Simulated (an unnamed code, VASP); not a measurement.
# PbO (tetragonal PbO monolayer) in two plane-wave programs, part 2 of 2

Aim: how closely do two programs agree when they are given the same cell, functional and k mesh? Of the first pair: The structure shown is the start of the unnamed-code relaxation below; VASP solves that cell, so the two are compared at the walk's first step.

VASP 6.6.1 and the unnamed code.

So far: Set-up; the unnamed code: relaxation, PBE with D3(BJ); VASP: single point, PBE with D3(BJ), start cell, pair 1.

## Step 3: VASP: single point, PBE with D3(BJ), start cell, pair 1 (continued)

Level of this step: PBE with D3(BJ); plane waves and PAW (Pb_d, O) (VASP).

Numbers of over 12 decimals in the logs are rounded to 6 here.

Parts of OUTCAR (step 3):

```text
ion  position               nearest neighbor table
   1  0.500  0.000  0.479-   3 2.14   4 2.14   4 2.14   3 2.14   2 3.19   2 3.19   2 3.19   2 3.19

  LATTYP: Found a simple tetragonal cell.
 ALAT       =     4.0500000000
 C/A-ratio  =     8.3491886420

 Subroutine GETGRP returns: Found 16 space group operations
 (whereof  8 operations were pure point group operations)

The static configuration has the point symmetry D_2d.
 The point group associated with its full space group is D_4h.

 Found     15 irreducible k-points:

   k-points           NKPTS =     15   k-points in BZ     NKDIM =     15   number of bands    NBANDS=     26

   dimension x,y,z NGX =    30 NGY =   30 NGZ =  252
   dimension x,y,z NGXF=    60 NGYF=   60 NGZF=  504

   ENCUT  =  520.0 eV  38.22 Ry    6.18 a.u.   7.53  7.53 62.87*2*pi/ulx,y,z

   NELECT =      40.0000    total number of electrons

 k-points in reciprocal lattice and weights: Automatic mesh
   0.00000000  0.00000000  0.00000000       0.016
   0.12500000  0.00000000  0.00000000       0.062
   0.25000000  0.00000000  0.00000000       0.062
   0.37500000  0.00000000  0.00000000       0.062
   0.50000000  0.00000000  0.00000000       0.031
   0.12500000  0.12500000  0.00000000       0.062
   0.25000000  0.12500000  0.00000000       0.125
   0.37500000  0.12500000  0.00000000       0.125
   0.50000000  0.12500000  0.00000000       0.062
[...]
0.50000000  0.37500000  0.00000000       0.062
   0.50000000  0.50000000  0.00000000       0.016

 dipolmoment           0.000000      0.000000      0.000000 electrons x Angstroem

 average (electrostatic) potential at core
       1 -99.2733       2 -99.2733       3 -78.3881       4 -78.3881

 E-fermi :  -2.1339

 k-point     1 :       0.0000    0.0000    0.0000
  band No.  band energies     occupation
    ...
     16      -7.5932      2.00000
     17      -6.7900      2.00000
     18      -6.7900      2.00000
     19      -5.5428      2.00000
     20      -4.1303      2.00000
     21      -1.4244      0.00000
     22      -0.8065      0.00000
     23       1.3606      0.00000
     24       1.3643      0.00000
     25       1.5745      0.00000
    ...

 k-point     2 :       0.1250    0.0000    0.0000
  band No.  band energies     occupation
    ...
     16      -8.5197      2.00000
     17      -6.8667      2.00000
     18      -6.0070      2.00000
     19      -5.5110      2.00000
     20      -3.7688      2.00000
     21      -1.2990      0.00000
     22      -0.5954      0.00000
     23       1.4624      0.00000
     24       1.4918      0.00000
     25       1.6454      0.00000
    ...

 k-point     3 :       0.2500    0.0000    0.0000
  band No.  band energies     occupation
    ...
     16      -8.4754      2.00000
     17      -7.0966      2.00000
     18      -5.9428      2.00000
     19      -4.8131      2.00000
     20      -3.1607      2.00000
     21      -0.7682      0.00000
     22      -0.0391      0.00000
     23       1.1921      0.00000
     24       1.8779      0.00000
     25       1.9851      0.00000
    ...

 Edisp (eV)   -0.56586

  Total      22.00194    22.00194     9.33946     0.00000    -0.00000     0.00000
  in kB      63.55684    63.55684    26.97882     0.00000    -0.00000     0.00000
  external pressure =       51.36 kB  Pullay stress =        0.00 kB

  energy-cutoff  :      520.00
  volume of cell :      554.64
      direct lattice vectors                 reciprocal lattice vectors
     4.050000000  0.000000000  0.000000000     0.246913580  0.000000000  0.000000000
     0.000000000  4.050000000  0.000000000     0.000000000  0.246913580  0.000000000
     0.000000000  0.000000000 33.814214000     0.000000000  0.000000000  0.029573362

 POSITION                                       TOTAL-FORCE (eV/Angst)
 -----------------------------------------------------------------------------------
      2.02500      0.00000     16.20000         0.000000      0.000000     -6.659470
      0.00000      2.02500     17.61421         0.000000      0.000000      6.659470
      0.00000      0.00000     16.90711         0.000000     -0.000000      0.000000
      2.02500      2.02500     16.90711        -0.000000      0.000000      0.000000
 -----------------------------------------------------------------------------------
    total drift:                                0.000000      0.000000      0.000000

  FREE ENERGIE OF THE ION-ELECTRON SYSTEM (eV)
  ---------------------------------------------------
  free  energy   TOTEN  =       -18.5248670823 eV

  energy  without entropy=      -18.5248670334  energy(sigma->0) =      -18.52486706

 vacuum level on the upper side and lower side of the slab         1.416         1.416

 total charge
# of ion       s       p       d       tot
------------------------------------------
    1        1.413   0.755   9.960  12.128
    2        1.413   0.755   9.960  12.128
    3        1.594   3.514   0.000   5.108
    4        1.594   3.514   0.000   5.108
--------------------------------------------------
tot          6.014   8.537  19.921  34.471

[... 3 further parts left out ...]
```

## Step 4: Side by side

Known differences besides the potentials themselves: the unnamed code cuts the interaction across the vacuum, VASP repeats the sheet with a dipole correction (LDIPOL); the cutoff is 420 eV in the unnamed code and 520 eV in VASP. Total energies have different zeros and are not compared.

Forces (eV/Å; atoms numbered as in POSCAR):

```csv
atom,"unnamed code x, y, z","VASP x, y, z"
Pb1,"0.000, 0.000, -6.613","0.000, 0.000, -6.659"
Pb2,"0.000, 0.000, 6.613","0.000, 0.000, 6.659"
O3,"0.000, 0.000, 0.000","0.000, 0.000, 0.000"
O4,"0.000, 0.000, 0.000","0.000, 0.000, 0.000"
```

The forces differ by 19 meV/Å r.m.s., which is 0.7 % of the r.m.s. force of 2.719 eV/Å (both taken over all components). Where the cell holds vacuum, a pressure given here is an average over it and none of the material.

## Step 5: unnamed code: relaxation, PBE with D3(BJ)

This run makes the geometry at which the two programs are then compared.

The structure compared here is the end of the unnamed-code relaxation.

This is the run of step 2 again, met here at its other cell.

## Step 6: VASP: single point, PBE with D3(BJ), relaxed cell, pair 2

The same cell, functional, mesh and smearing now go to VASP, with its own data sets.

File INCAR:

```
SYSTEM = PbO
PREC = Accurate
ENCUT = 520
EDIFF = 1E-06
NELM = 120
ISMEAR = -1
SIGMA = 0.05
LREAL = .FALSE.
ALGO = Normal
GGA = PE
IVDW = 12
NBANDS = 26
LORBIT = 11
LWAVE = .FALSE.
LCHARG = .FALSE.
ISIF = 2
LDIPOL = .TRUE.
IDIPOL = 3
DIPOL = 0.5 0.5 0.5
LVHAR = .TRUE.
LASPH = .TRUE.
GGA_COMPAT = .FALSE.
EFERMI = MIDGAP
NELMDL = -8
```

File POSCAR:

```
PbO
1.0
    4.0129651070      0.0000000000      0.0000000000
    0.0000000000      4.0129651070      0.0000000000
    0.0000000000      0.0000000000     33.8142135623
Pb O
2 2
Direct
    0.5000000000      0.0000000000      0.4643222126
    0.0000000000      0.5000000000      0.5356777874
    0.0000000000      0.0000000000      0.5000000000
    0.5000000000      0.5000000000      0.5000000000
```

File KPOINTS:

```
Automatic mesh
0
Gamma
8 8 1
0 0 0
```

PAW data sets: Pb_d and O (PBE family, release 64).

On the command line:

```
mpirun -np 1 vasp_std
```

What it wrote:

```text
[... set-up lines as in an earlier step ...]
 entering main loop
       N       E                     dE             d eps       ncg     rms          rms(c)
DAV:   1     0.397882800218E+03    0.39788E+03   -0.15802E+04   940   0.114E+03
DAV:   2     0.512764325237E+02   -0.34661E+03   -0.34057E+03   984   0.328E+02
DAV:   3    -0.233822983444E+02   -0.74659E+02   -0.72674E+02  1132   0.156E+02
DAV:   4    -0.266771351280E+02   -0.32948E+01   -0.32894E+01   932   0.383E+01
[...]
DAV:  24    -0.214621532145E+02   -0.71228E-05   -0.32949E-07   668   0.300E-03    0.547E-04
DAV:  25    -0.214621560756E+02   -0.28611E-05   -0.17002E-07   660   0.441E-03    0.122E-04
DAV:  26    -0.214621566021E+02   -0.52651E-06   -0.34010E-08   754   0.149E-03
   1 F= -.22011391E+02 E0= -.22011391E+02  d E =-.256751E-11
```

Parts of OUTCAR (step 6):

```text
 Edisp (eV)   -0.54923

  Total       0.02033     0.02033     0.02217     0.00000     0.00000     0.00000
  in kB       0.05983     0.05983     0.06524     0.00000     0.00000     0.00000
  external pressure =        0.06 kB  Pullay stress =        0.00 kB

 POSITION                                       TOTAL-FORCE (eV/Angst)
 -----------------------------------------------------------------------------------
      2.00648      0.00000     15.70069        -0.000000      0.000000     -0.041094
      0.00000      2.00648     18.11352         0.000000      0.000000      0.041094
      0.00000      0.00000     16.90711        -0.000000     -0.000000      0.000000
      2.00648      2.00648     16.90711         0.000000      0.000000      0.000000
 -----------------------------------------------------------------------------------
    total drift:                                0.000000      0.000000      0.000000

  FREE ENERGIE OF THE ION-ELECTRON SYSTEM (eV)
  ---------------------------------------------------
  free  energy   TOTEN  =       -22.0113910778 eV

  energy  without entropy=      -22.0113910778  energy(sigma->0) =      -22.01139108

[... 1 part as in an earlier step ...]

[... 2 further parts left out ...]
[key lines of the parts left out:]
E-fermi :  -1.9290
```

## Step 7: Side by side

The two programs side by side:

```csv
quantity,unnamed code,VASP,difference
gap on the k mesh (eV),2.593,2.581,+0.012
```

The largest component of a force difference here is 39 meV/Å. A gap on the mesh is an upper bound, since the band edges may lie between its points; neither run holds spin-orbit coupling, which can move the band edges of a compound of Pb. Where the cell holds vacuum, a pressure given here is an average over it and none of the material.

## Step 8: What came out

```yaml
r_m_s_force_difference_single_point_pbe_with_d3_bj_start_cell_pair_1: 0.69 % of the r.m.s. force
r_m_s_force_difference_single_point_pbe_with_d3_bj_relaxed_cell_pair_2: 16 meV/Å
```

In words: The r.m.s. force difference is 16 meV/Å (single point, PBE with D3(BJ), relaxed cell, pair 2), beyond the 12 meV/Å picked in this series as the mark of a large difference. What causes the difference of the single point, PBE with D3(BJ), relaxed cell, pair 2 pair stays open here. Such differences can come from data sets, numerical settings and the points named under the comparisons, not from the functional's error against experiment.

[Lines on the potential files, build, host, timing and source positions are cut from VASP's logs without a mark.]

[Logs are printed without paths, hosts, clocks, repeated set-up lines and the standing remarks that a program may print on its own settings, such as how far it seeks lower states.]

[Hosts, paths, dates, database ids (printed as entryN), source tags and the programs' standing remarks are cut or masked in the printed files.]

[VASP runs that did not converge can be left out without a line of their own.]
